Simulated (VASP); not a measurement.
Wanted: the native input for a VASP 6.6.1 run.

```
Task                   : single point
Functional             : PBE
Dispersion             : D3(BJ)
Potentials or basis    : VASP PAW PBE potentials, release 64 (Ta_pv, Se, Te)
Cutoff                 : 520 eV
k mesh                 : 15 × 15 × 1
Occupations            : gaussian, width 0.1 eV
Spin                   : no spin polarisation
Dipole correction      : yes
Further INCAR settings : ALGO = Fast; EDIFF = 1e-07; NBANDS = 18
```

The structure of TaTeSe lies in POSCAR:

```
TaTeSe
1.0
    3.4781820473      0.0000000000      0.0000000000
   -1.7390910237      3.0736673591      0.0000000000
    0.0000000000      0.0000000000     32.0000000000
Ta Se Te
1 1 1
Direct
    0.0001758826      0.0003517653      0.5031162543
    0.3311167369      0.6622334738      0.5537067603
    0.6687073805      0.3374147610      0.4431769855
```

The cell was built by a generator and needn't be a form met in nature.

The cell isn't the ideal one: strain along x -0.020, atoms relaxed.

The input as run:

INCAR

```
  ALGO = Fast
  DIPOL = 0.5 0.5 0.500
  EDIFF = 1E-7
  ENCUT = 520
  GGA = PE
  IDIPOL = 3
  ISIF = 2
  ISMEAR = 0
  IVDW = 12
  LASPH = True
  LCHARG = False
  LDIPOL = True
  LREAL = False
  LWAVE = False
  NBANDS = 18
  NELM = 100
  PREC = Accurate
  SIGMA = 0.1
```

KPOINTS

```
k-points
0
Gamma
  15 15 1
```

Potentials or basis: VASP PAW PBE potentials, release 64 (Ta_pv, Se, Te).

The run is started by

```sh
$ cat potpaw_PBE.64/Ta_pv/POTCAR potpaw_PBE.64/Se/POTCAR potpaw_PBE.64/Te/POTCAR > POTCAR
$ mpirun -np 1 vasp_std > vasp.out
```

It gave:

The largest force is 0.026 eV/Å. The band gap on the k mesh is none (metal or under the smearing width) and the dispersion energy per atom is -0.347 eV.

Run time: 9.2 min on 1 thread of Intel(R) Xeon(R) 6975P-C (Granite Rapids) (shared host), peak memory 0.8 GiB.
